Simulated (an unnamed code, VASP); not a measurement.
# Cross-check of HfS2 between VASP and the unnamed code, part 2 of 3

One calculation is typed for both programs; each brings its own data sets. How far apart do they land? The cell is taken from a series of runs on this material, whose earlier steps may have relaxed, scaled, displaced or heated it; both programs get it as it stands.

VASP 6.6.1 and the unnamed code.

So far: Starting point; the unnamed code: zone-centre phonons, PBE, pair 1.

## Step 3: VASP: zone-centre phonons, PBE, pair 1

Level of this step: PBE; plane waves and PAW (Hf_pv, S) (VASP).

The same cell, functional and mesh now go to VASP, with its own data sets.

Lines of VASP's logs that name or quote its potential files are left out.

INCAR reads:

```
SYSTEM = HfS2
PREC = Accurate
ENCUT = 500
EDIFF = 1E-08
NELM = 120
ISMEAR = 0
SIGMA = 0.01
LREAL = .FALSE.
ALGO = Normal
GGA = PE
NBANDS = 17
LASPH = .TRUE.
LORBIT = 11
LWAVE = .FALSE.
LCHARG = .FALSE.
ISIF = 2
IBRION = 8
GGA_COMPAT = .FALSE.
EFERMI = MIDGAP
NELMDL = -8
KPAR = 2
```

POSCAR reads:

```
HfS2
1.0
    3.6519282786      0.0000000000      0.0000000000
   -1.8259641393      3.0677827823      0.0000000000
    0.0000000000      0.0000000000     29.5040000000
Hf S
1 2
Direct
    0.0000000000      0.0000000000      0.3389370933
    0.3357817364      0.6715634729      0.3887931309
    0.6642182636      0.3284365271      0.2890810557
```

KPOINTS reads:

```
Automatic mesh
0
Gamma
9 9 1
0 0 0
```

The projector-augmented-wave data sets are Hf_pv and S (PBE family, release 64).

Started as:

```
$ mpirun -np 2 vasp_std
```

Numbers of over 12 decimals in the logs are rounded to 6 here.

What it wrote:

```text
[banner, memory and clock lines left out]
running    2 mpi-ranks, on    1 nodes
 distrk:  each k-point on    1 cores,    2 groups
 distr:  one band on    1 cores,    1 groups

 POSCAR found type information on POSCAR HfS
 POSCAR found :  2 types and       3 ions
 LDA part: xc-table for (Slater+PW92), standard interpolation
 POSCAR, INCAR and KPOINTS ok, starting setup
 FFT: planning ... GRIDC
 FFT: planning ... GRID_SOFT
 FFT: planning ... GRID
 WAVECAR not read
 entering main loop
       N       E                     dE             d eps       ncg     rms          rms(c)
DAV:   1     0.111510232389E+03    0.11151E+03   -0.90754E+03  1050   0.891E+02
DAV:   2    -0.972421269974E+01   -0.12123E+03   -0.11778E+03  1159   0.168E+02
DAV:   3    -0.244748711003E+02   -0.14751E+02   -0.14702E+02  1152   0.581E+01
DAV:   4    -0.247113855146E+02   -0.23651E+00   -0.23585E+00  1258   0.915E+00
DAV:   5    -0.247177823861E+02   -0.63969E-02   -0.63909E-02  1219   0.142E+00
DAV:   6    -0.247180532568E+02   -0.27087E-03   -0.27076E-03  1268   0.294E-01
DAV:   7    -0.247180672497E+02   -0.13993E-04   -0.13990E-04  1228   0.643E-02
DAV:   8    -0.247180680323E+02   -0.78260E-06   -0.78247E-06  1284   0.152E-02    0.498E+01
DAV:   9    -0.230118166686E+02    0.17063E+01   -0.49824E+00   994   0.106E+01    0.371E+01
DAV:  10    -0.230416529831E+02   -0.29836E-01   -0.24911E+00  1176   0.898E+00    0.916E+00
DAV:  11    -0.229016354140E+02    0.14002E+00   -0.58001E-01  1056   0.434E+00    0.263E+00
DAV:  12    -0.228994770343E+02    0.21584E-02   -0.50780E-02  1225   0.132E+00    0.571E-01
DAV:  13    -0.228991943593E+02    0.28267E-03   -0.43899E-03  1136   0.354E-01    0.334E-01
DAV:  14    -0.228988611594E+02    0.33320E-03   -0.51725E-04  1255   0.126E-01    0.192E-01
[...]
DAV:  23    -0.228994139522E+02   -0.61363E-05   -0.16645E-07  1110   0.118E-03    0.810E-04
DAV:  24    -0.228994176382E+02   -0.36860E-05   -0.57358E-08  1161   0.621E-04    0.626E-04
DAV:  25    -0.228994201387E+02   -0.25005E-05   -0.73592E-08  1052   0.556E-04    0.687E-04
DAV:  26    -0.228994208561E+02   -0.71742E-06   -0.59263E-09  1043   0.214E-04    0.175E-04
DAV:  27    -0.228994210571E+02   -0.20100E-06   -0.39224E-10  1044   0.991E-05    0.349E-05
DAV:  28    -0.228994211090E+02   -0.51863E-07    0.13797E-10   880   0.497E-05    0.124E-04
DAV:  29    -0.228994211491E+02   -0.40109E-07    0.86971E-11   828   0.429E-05    0.596E-05
DAV:  30    -0.228994211518E+02   -0.27148E-08    0.23905E-10   839   0.158E-05
   1 F= -.22899421E+02 E0= -.22899421E+02  d E =0.000000E+00
 Linear response reoptimize wavefunctions to high precision
DAV:   1    -0.228994211544E+02   -0.25907E-08    0.24550E-10   889   0.131E-05
DAV:   2    -0.228994211545E+02   -0.28194E-10    0.25457E-10   671   0.404E-06
 Linear response DOF=           6
 Linear response progress:
  Degree of freedom:   1/  6
       N       E                     dE             d eps       ncg     rms          rms(c)
RMM:   1    -0.222451571899E+00   -0.22245E+00    0.36775E+00   957   0.118E+01
RMM:   2    -0.224267209031E+00   -0.18156E-02   -0.37593E-02  1327   0.128E+00    0.494E-01
RMM:   3    -0.223704738064E+00    0.56247E-03   -0.16530E-03  1711   0.207E-01    0.212E-01
RMM:   4    -0.223270708707E+00    0.43403E-03   -0.16852E-04  1793   0.775E-02    0.134E-01
RMM:   5    -0.222846953189E+00    0.42376E-03   -0.48066E-05  1670   0.486E-02    0.100E-02
RMM:   6    -0.222822970524E+00    0.23983E-04   -0.34421E-06  1838   0.112E-02    0.594E-03
RMM:   7    -0.222827396861E+00   -0.44263E-05   -0.76994E-07  1807   0.491E-03    0.464E-03
RMM:   8    -0.222821130071E+00    0.62668E-05    0.85743E-07  1827   0.193E-03    0.160E-03
RMM:   9    -0.222820554230E+00    0.57584E-06    0.71012E-07  1952   0.683E-04    0.101E-04
RMM:  10    -0.222820458758E+00    0.95472E-07    0.53648E-07  2008   0.248E-04    0.469E-05
RMM:  11    -0.222820518734E+00   -0.59976E-07    0.33935E-07  2005   0.123E-04    0.323E-05
RMM:  12    -0.222820497155E+00    0.21579E-07    0.14715E-07  1968   0.678E-05    0.106E-05
RMM:  13    -0.222820494648E+00    0.25074E-08    0.12313E-07  1955   0.423E-05    0.140E-05
RMM:  14    -0.222820476907E+00    0.17741E-07    0.55510E-08  1957   0.299E-05    0.950E-06
[...]
RMM:   3    -0.222597944069E+00    0.59219E-03   -0.16186E-03  1680   0.209E-01    0.209E-01
RMM:   4    -0.222156583533E+00    0.44136E-03   -0.17497E-04  1822   0.791E-02    0.134E-01
RMM:   5    -0.221727909181E+00    0.42867E-03   -0.49681E-05  1703   0.492E-02    0.900E-03
RMM:   6    -0.221705707275E+00    0.22202E-04   -0.36306E-06  1844   0.117E-02    0.588E-03
RMM:   7    -0.221709542273E+00   -0.38350E-05   -0.55077E-07  1852   0.498E-03    0.464E-03
RMM:   8    -0.221703473069E+00    0.60692E-05    0.39111E-07  1883   0.196E-03    0.171E-03
RMM:   9    -0.221702595067E+00    0.87800E-06   -0.11955E-07  2001   0.762E-04    0.848E-05
RMM:  10    -0.221702429924E+00    0.16514E-06    0.21106E-07  2049   0.294E-04    0.544E-05
RMM:  11    -0.221702546956E+00   -0.11703E-06   -0.51384E-08  2007   0.150E-04    0.682E-05
RMM:  12    -0.221702491814E+00    0.55142E-07    0.59704E-08  1902   0.101E-04    0.122E-05
RMM:  13    -0.221702473346E+00    0.18468E-07   -0.15833E-08  1915   0.685E-05    0.112E-05
[...]
RMM:  18    -0.281561025755E+00   -0.70847E-08    0.80044E-09  1738   0.557E-05    0.908E-06
 first order change of Fermi-energy   0.34801E-03
 force on displaced ion       1 direction 3 :  -0.000  -0.806 -18.065
 Linear response progress:
  Degree of freedom:   4/  6
       N       E                     dE             d eps       ncg     rms          rms(c)
RMM:   1    -0.102783345413E+00   -0.10278E+00    0.20847E-02  3485   0.192E+00
RMM:   2    -0.103037120075E+00   -0.25377E-03   -0.30426E-03  2385   0.336E-01    0.460E-01
RMM:   3    -0.103430255783E+00   -0.39314E-03   -0.45748E-04  2434   0.109E-01    0.274E-01
RMM:   4    -0.104164882402E+00   -0.73463E-03   -0.39156E-04  2390   0.971E-02    0.257E-02
RMM:   5    -0.103984361956E+00    0.18052E-03   -0.29265E-05  2485   0.272E-02    0.151E-02
RMM:   6    -0.103962413472E+00    0.21948E-04   -0.30630E-06  2588   0.870E-03    0.713E-03
RMM:   7    -0.104003978061E+00   -0.41565E-04   -0.12237E-06  2387   0.514E-03    0.258E-03
RMM:   8    -0.103996318501E+00    0.76596E-05   -0.50449E-08  2538   0.126E-03    0.182E-03
RMM:   9    -0.103995134562E+00    0.11839E-05   -0.76071E-08  2618   0.364E-04    0.141E-03
RMM:  10    -0.103990269520E+00    0.48650E-05   -0.14279E-07  2283   0.852E-04    0.753E-04
RMM:  11    -0.103989688647E+00    0.58087E-06   -0.35903E-07  2571   0.218E-04    0.213E-04
RMM:  12    -0.103989836108E+00   -0.14746E-06   -0.14963E-07  2679   0.560E-05    0.149E-04
RMM:  13    -0.103990132928E+00   -0.29682E-06   -0.56708E-08  2422   0.459E-05    0.192E-05
RMM:  14    -0.103990222401E+00   -0.89473E-07   -0.71055E-09  2564   0.267E-05    0.142E-05
RMM:  15    -0.103990175571E+00    0.46830E-07   -0.28270E-11  2563   0.146E-05    0.317E-06
RMM:  16    -0.103990183411E+00   -0.78396E-08   -0.66252E-08  2319   0.101E-05    0.445E-07
 first order change of Fermi-energy  -0.36440E-03
 force on displaced ion       2 direction 1 :  -4.444   0.007  -0.002
 Linear response progress:
  Degree of freedom:   5/  6
       N       E                     dE             d eps       ncg     rms          rms(c)
RMM:   1    -0.102043252287E+00   -0.10204E+00    0.19477E-02  2097   0.192E+00
RMM:   2    -0.102329087409E+00   -0.28584E-03   -0.33157E-03  1455   0.347E-01    0.461E-01
RMM:   3    -0.102720659488E+00   -0.39157E-03   -0.43781E-04  1497   0.108E-01    0.275E-01
RMM:   4    -0.103448876803E+00   -0.72822E-03   -0.36798E-04  1444   0.950E-02    0.252E-02
RMM:   5    -0.103277706241E+00    0.17117E-03   -0.27394E-05  1510   0.262E-02    0.151E-02
RMM:   6    -0.103254580484E+00    0.23126E-04   -0.32386E-06  1578   0.870E-03    0.694E-03
RMM:   7    -0.103294413810E+00   -0.39833E-04   -0.10729E-06  1433   0.487E-03    0.256E-03
RMM:   8    -0.103288222819E+00    0.61910E-05   -0.28762E-08  1571   0.117E-03    0.183E-03
RMM:   9    -0.103286982761E+00    0.12401E-05   -0.58994E-08  1577   0.373E-04    0.140E-03
RMM:  10    -0.103283103131E+00    0.38796E-05    0.28980E-08  1419   0.765E-04    0.715E-04
RMM:  11    -0.103282608978E+00    0.49415E-06   -0.54103E-08  1532   0.210E-04    0.202E-04
RMM:  12    -0.103282711686E+00   -0.10271E-06   -0.11993E-08  1591   0.762E-05    0.154E-04
RMM:  13    -0.103282832061E+00   -0.12037E-06    0.61930E-08  1528   0.479E-05    0.107E-04
RMM:  14    -0.103283216082E+00   -0.38402E-06    0.11335E-07  1554   0.851E-05    0.412E-05
RMM:  15    -0.103283201731E+00    0.14351E-07    0.23463E-07  1558   0.405E-05    0.451E-05
RMM:  16    -0.103283091261E+00    0.11047E-06    0.80423E-08  1509   0.425E-05    0.831E-06
RMM:  17    -0.103283021354E+00    0.69907E-07    0.56133E-08  1688   0.453E-05    0.173E-05
RMM:  18    -0.103283061700E+00   -0.40346E-07    0.41352E-08  1564   0.352E-05    0.740E-06
RMM:  19    -0.103283084951E+00   -0.23251E-07    0.10423E-07  1548   0.325E-05    0.209E-06
RMM:  20    -0.103283082187E+00    0.27642E-08    0.10406E-07  1328   0.300E-05    0.129E-06
RMM:  21    -0.103283079678E+00    0.25088E-08    0.81044E-08  1363   0.296E-05    0.114E-06
 first order change of Fermi-energy  -0.13082E+00
 force on displaced ion       2 direction 2 :  -0.000  -4.625  -0.363
 Linear response progress:
  Degree of freedom:   6/  6
       N       E                     dE             d eps       ncg     rms          rms(c)
RMM:   1    -0.146278113116E+00   -0.14628E+00    0.12106E-02  2107   0.190E+00
RMM:   2    -0.144063480630E+00    0.22146E-02   -0.33439E-03  1445   0.347E-01    0.587E-01
RMM:   3    -0.144061882050E+00    0.15986E-05   -0.57710E-04  1499   0.108E-01    0.317E-01
RMM:   4    -0.144221275876E+00   -0.15939E-03   -0.15929E-04  1530   0.534E-02    0.567E-02
RMM:   5    -0.144190713197E+00    0.30563E-04   -0.89217E-06  1605   0.150E-02    0.160E-02
RMM:   6    -0.144125811916E+00    0.64901E-04   -0.42324E-06  1406   0.863E-03    0.370E-03
RMM:   7    -0.144141668816E+00   -0.15857E-04   -0.42215E-07  1466   0.268E-03    0.267E-03
RMM:   8    -0.144148387459E+00   -0.67186E-05   -0.48960E-07  1540   0.210E-03    0.110E-03
RMM:   9    -0.144142904066E+00    0.54834E-05   -0.48469E-08  1448   0.873E-04    0.903E-04
RMM:  10    -0.144140649606E+00    0.22545E-05   -0.68315E-08  1573   0.669E-04    0.285E-04
RMM:  11    -0.144141520419E+00   -0.87081E-06   -0.10834E-08  1518   0.266E-04    0.169E-04
RMM:  12    -0.144140846361E+00    0.67406E-06   -0.12851E-07  1636   0.454E-04    0.168E-04
RMM:  13    -0.144140546372E+00    0.29999E-06   -0.17244E-07  1544   0.105E-04    0.115E-04
RMM:  14    -0.144140301061E+00    0.24531E-06   -0.26526E-07  1631   0.135E-04    0.436E-05
[...]
RMM:  19    -0.144140321356E+00    0.92404E-09   -0.27766E-07  1451   0.309E-05    0.154E-06
RMM:  20    -0.144140322971E+00   -0.16153E-08   -0.29060E-07  1421   0.337E-05    0.155E-06
RMM:  21    -0.144140321799E+00    0.11719E-08   -0.28592E-07  1345   0.281E-05    0.145E-06
RMM:  22    -0.144140323632E+00   -0.18331E-08   -0.28863E-07  1408   0.283E-05    0.500E-07
RMM:  23    -0.144140323989E+00   -0.35680E-09   -0.28782E-07  1095   0.265E-05    0.216E-07
RMM:  24    -0.144140323672E+00    0.31695E-09   -0.29215E-07  1308   0.271E-05    0.261E-07
RMM:  25    -0.144140324366E+00   -0.69435E-09   -0.29048E-07  1061   0.265E-05    0.109E-07
RMM:  26    -0.144140324837E+00   -0.47105E-09   -0.29053E-07   997   0.265E-05    0.949E-08
 first order change of Fermi-energy  -0.32119E+00
 force on displaced ion       2 direction 3 :  -0.000  -0.352 -10.634
 Linear response finished
```

OUTCAR, selected parts (step 3):

```text
ion  position               nearest neighbor table
   1  0.000  0.000  0.339-   3 2.53   2 2.53   3 2.55   2 2.55   3 2.55   2 2.55
   2  0.336  0.672  0.389-   1 2.53   1 2.55   1 2.55
   3  0.664  0.328  0.289-   1 2.53   1 2.55   1 2.55

  LATTYP: Found a base centered orthorhombic cell.
 ALAT       =     3.6519282786
 B/A-ratio  =     1.6800892834
 C/A-ratio  =     8.0790195615

 Subroutine GETGRP returns: Found  4 space group operations
 (whereof  2 operations were pure point group operations)

The static configuration has the point symmetry C_1h.
 The point group associated with its full space group is C_2h.

 Found     25 irreducible k-points:

   k-points           NKPTS =     25   k-points in BZ     NKDIM =     25   number of bands    NBANDS=     17

   dimension x,y,z NGX =    28 NGY =   28 NGZ =  216
   dimension x,y,z NGXF=    56 NGYF=   56 NGZF=  432

   ENCUT  =  500.0 eV  36.75 Ry    6.06 a.u.   6.66  6.51 53.79*2*pi/ulx,y,z

   NELECT =      22.0000    total number of electrons

 k-points in reciprocal lattice and weights: Automatic mesh
   0.00000000  0.00000000  0.00000000       0.012
   0.11111111 -0.00000000  0.00000000       0.049
   0.22222222 -0.00000000  0.00000000       0.049
   0.33333333  0.00000000  0.00000000       0.049
   0.44444444 -0.00000000  0.00000000       0.049
   0.00000000  0.11111111  0.00000000       0.025
   0.11111111  0.11111111  0.00000000       0.049
   0.22222222  0.11111111  0.00000000       0.049
   0.33333333  0.11111111  0.00000000       0.049
[...]
0.00000000  0.44444444  0.00000000       0.025
   0.11111111  0.44444444  0.00000000       0.025

 average (electrostatic) potential at core
       1 -46.8237       2 -94.7829       3 -94.7829

  Total        0.0972375      1.5265868     -0.2205012      0.0000000     -0.0059326      0.0000000
  in kB        0.4713207      7.3995336     -1.0687933      0.0000000     -0.0287561      0.0000000
  external PRESSURE =       2.2673536 kB  Pullay stress =       0.0000000 kB

  energy-cutoff  :      500.00
  volume of cell :      330.54
      direct lattice vectors                 reciprocal lattice vectors
     3.651928279  0.000000000  0.000000000     0.273827941  0.162984160  0.000000000
    -1.825964139  3.067782782  0.000000000     0.000000000  0.325968320  0.000000000
     0.000000000  0.000000000 29.504000000     0.000000000  0.000000000  0.033893709

 POSITION                                       TOTAL-FORCE (eV/Angst)
 -----------------------------------------------------------------------------------
      0.00000      0.00000     10.00000         0.000000     -0.000000      0.000000
     -0.00000      2.06021     11.47095         0.000000     -0.001993     -0.067373
      1.82596      1.00757      8.52905        -0.000000      0.001993      0.067373
 -----------------------------------------------------------------------------------
    total drift:                                0.000000      0.000000      0.000009

 Eigenvectors and eigenvalues of the dynamical matrix
 ----------------------------------------------------

   1 f  =    9.684291 THz    60.848196 2PiTHz  323.033184 cm-1    40.050992 meV
             X         Y         Z           dx          dy          dz
      0.000000  0.000000 10.000000    -0.000000   -0.028641   -0.513408
     -0.000000  2.060211 11.470953    -0.000000    0.034256    0.605494
      1.825964  1.007572  8.529047     0.000000    0.034256    0.605494

   2 f  =    9.666090 THz    60.733833 2PiTHz  322.426046 cm-1    39.975717 meV
             X         Y         Z           dx          dy          dz
      0.000000  0.000000 10.000000    -0.000000    0.000000    0.000000
     -0.000000  2.060211 11.470953    -0.000000    0.044559    0.705701
      1.825964  1.007572  8.529047     0.000000   -0.044559   -0.705701

   3 f  =    7.522664 THz    47.266292 2PiTHz  250.929061 cm-1    31.111224 meV
             X         Y         Z           dx          dy          dz
      0.000000  0.000000 10.000000     0.000000    0.000000   -0.000000
     -0.000000  2.060211 11.470953     0.000000    0.705701   -0.044559
      1.825964  1.007572  8.529047    -0.000000   -0.705701    0.044559

   4 f  =    7.428627 THz    46.675442 2PiTHz  247.792335 cm-1    30.722320 meV
             X         Y         Z           dx          dy          dz
      0.000000  0.000000 10.000000     0.000000   -0.000000    0.000000
     -0.000000  2.060211 11.470953    -0.707107    0.000000   -0.000000
      1.825964  1.007572  8.529047     0.707107   -0.000000    0.000000

   5 f  =    4.296216 THz    26.993919 2PiTHz  143.306326 cm-1    17.767712 meV
             X         Y         Z           dx          dy          dz
      0.000000  0.000000 10.000000    -0.000000    0.512788   -0.029124
     -0.000000  2.060211 11.470953     0.000000   -0.605756    0.034052
      1.825964  1.007572  8.529047     0.000000   -0.605756    0.034052

   6 f  =    4.130457 THz    25.952424 2PiTHz  137.777201 cm-1    17.082188 meV
             X         Y         Z           dx          dy          dz
      0.000000  0.000000 10.000000    -0.513821   -0.000000    0.000000
     -0.000000  2.060211 11.470953     0.606625    0.000000   -0.000000
      1.825964  1.007572  8.529047     0.606625    0.000000   -0.000000

   7 f/i=    0.001400 THz     0.008797 2PiTHz    0.046702 cm-1     0.005790 meV
             X         Y         Z           dx          dy          dz
      0.000000  0.000000 10.000000    -0.000000    0.053278    0.856012
     -0.000000  2.060211 11.470953    -0.000000    0.022373    0.362908
      1.825964  1.007572  8.529047    -0.000000    0.022373    0.362908

   8 f/i=    0.001485 THz     0.009329 2PiTHz    0.049528 cm-1     0.006141 meV
             X         Y         Z           dx          dy          dz
      0.000000  0.000000 10.000000     0.857897    0.000000    0.000000
     -0.000000  2.060211 11.470953     0.363326    0.000000    0.000000
      1.825964  1.007572  8.529047     0.363326    0.000000    0.000000

   9 f/i=    0.004236 THz     0.026618 2PiTHz    0.141308 cm-1     0.017520 meV
             X         Y         Z           dx          dy          dz
      0.000000  0.000000 10.000000    -0.000000    0.856382   -0.052987
     -0.000000  2.060211 11.470953    -0.000000    0.362471   -0.022717
      1.825964  1.007572  8.529047    -0.000000    0.362471   -0.022717

 ELASTIC MODULI CONTR FROM IONIC RELAXATION (kBar)
 Direction    XX          YY          ZZ          XY          YZ          ZX
 --------------------------------------------------------------------------------
 XX         -89.8318    -56.8568   -138.5329     -0.0000     47.8717      0.0000
 YY         -56.8568    -97.2168   -140.5544     -0.0000    -62.8938      0.0000
 ZZ        -138.5329   -140.5544   -259.2933     -0.0000     -6.6485      0.0000
 XY          -0.0000     -0.0000     -0.0000    -15.1389     -0.0000     45.9642
 YZ          47.8717    -62.8938     -6.6485     -0.0000   -167.3504      0.0000
 ZX           0.0000      0.0000      0.0000     45.9642      0.0000   -139.5551
 --------------------------------------------------------------------------------
```

## Step 4: Differences

Known differences besides the potentials themselves: fixed occupations in the unnamed code, narrow Gaussian smearing in VASP; the unnamed code cuts the interaction across the vacuum, VASP repeats the sheet without a dipole correction; the data sets hold 38 valence electrons in the unnamed code (on its PAW soft_1 files) and 22 in VASP; the cutoff is 420 eV in the unnamed code and 500 eV in VASP. Total energies have different zeros and are not compared.

Compared:

| quantity | unnamed code | VASP | difference |
| --- | --- | --- | --- |
| optical mode 1 (cm⁻¹) | 140.3 | 137.8 | +1.86 % |
| optical mode 2 (cm⁻¹) | 145.4 | 143.3 | +1.47 % |
| optical mode 3 (cm⁻¹) | 248.8 | 247.8 | +0.39 % |
| optical mode 4 (cm⁻¹) | 252.1 | 250.9 | +0.47 % |
| optical mode 5 (cm⁻¹) | 322.6 | 322.4 | +0.06 % |
| optical mode 6 (cm⁻¹) | 323.6 | 323.0 | +0.18 % |

Modes are paired by rising frequency, not by their patterns, so a pair may set unlike modes beside each other; they are those without the splitting of longitudinal modes. Where the cell holds vacuum, a pressure given here is an average over it and none of the material.

[end of part 2 of 3]

[Lines on the potential files, build, host, timing and source positions are cut from VASP's logs without a mark.]

[Logs are printed without paths, hosts, clocks, repeated set-up lines and the standing remarks that a program may print on its own settings, such as how far it seeks lower states.]

[Hosts, paths, dates, database ids (printed as entryN), source tags and the programs' standing remarks are cut or masked in the printed files.]

[VASP runs that did not converge can be left out without a line of their own.]
